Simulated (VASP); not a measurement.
A run of VASP 6.6.1 is set up as follows.

File INCAR:

```
PREC = Accurate
ENCUT = 520
EDIFF = 1E-7
ISMEAR = 0
SIGMA = 0.03
LREAL = False
LASPH = True
NELM = 120
ALGO = Normal
ISIF = 2
LWAVE = False
LCHARG = False
LDIPOL = True
IDIPOL = 3
DIPOL = 0.5 0.5 0.500
GGA = PE
IVDW = 12
IBRION = 2
NSW = 90
EDIFFG = -0.01
KPAR = 4
```

KPOINTS

```
Automatic mesh
0
Gamma
  7 7 1
```

The input POSCAR:

```
Ge5Br
1.0
    4.0330683600      0.0000000000      0.0000000000
   -2.0165342300      3.4927396400      0.0000000000
    0.0000000000      0.0000000000     32.6751571600
Ge Br
10 2
Direct
    0.0000000000      0.0000000000      0.2858440700
    0.6666670000      0.3333330000      0.3110378000
    0.6666670000      0.3333330000      0.3866251400
    0.3333330000      0.6666670000      0.4118188700
    0.3333330000      0.6666670000      0.4874031300
    1.0000000000      0.0000000000      0.5125968700
    0.0000000000      0.0000000000      0.5881842000
    0.6666670000      0.3333330000      0.6133779300
    0.6666670000      0.3333330000      0.6889622000
    0.3333330000      0.6666670000      0.7141559300
    0.3333330000      0.6666670000      0.7857699700
    0.0000000000      0.0000000000      0.2142300300
```

Potentials or basis: VASP PAW PBE potentials, release 64 (Ge_d, Br).

Command:

```sh
$ cat potpaw_PBE.64/Ge_d/POTCAR potpaw_PBE.64/Br/POTCAR > POTCAR
$ mpirun -np 4 vasp_std > vasp.out
```

Question: What does it give for the energy gained by relaxing?

Answer: 0.8 meV/atom.

Question: Estimate the band gap on the k mesh.

Answer: 0.09 eV, direct.

Step by step:
```
step  energy change (eV)  largest force (eV/Å)  pressure (GPa)
   1              0.0000                0.2025           -0.03
   2             -0.0053                0.0812            0.01
   3             -0.0065                0.0923            0.04
   4             -0.0077                0.0364            0.04
   5             -0.0079                0.0541            0.04
   6             -0.0084                0.0220            0.06
   7             -0.0085                0.0330            0.07
   8             -0.0087                0.0163            0.08
   9             -0.0088                0.0182            0.08
  10             -0.0088                0.0227            0.08
  11             -0.0089                0.0167            0.09
  12             -0.0092                0.0348            0.11
  13             -0.0092                0.0764            0.16
  14             -0.0093                0.0511            0.13
  15             -0.0094                0.0473            0.13
  16             -0.0095                0.0373            0.14
  17             -0.0097                0.0165            0.15
  18             -0.0098                0.0314            0.18
  19             -0.0098                0.0203            0.16
  20             -0.0098                0.0226            0.17
  21             -0.0098                0.0218            0.16
  22             -0.0098                0.0218            0.17
  23             -0.0099                0.0165            0.17
  24             -0.0099                0.0131            0.18
  25             -0.0099                0.0118            0.18
  26             -0.0099                0.0064            0.18
```

PBE gaps usually lie below the measured ones, often by a third to a half.

The PBE+D3(BJ) relaxation behind this (12 atoms in its input) took 38 min on 4 MPI ranks of Intel Xeon Platinum 8488C (Sapphire Rapids). The host was shared with other jobs.
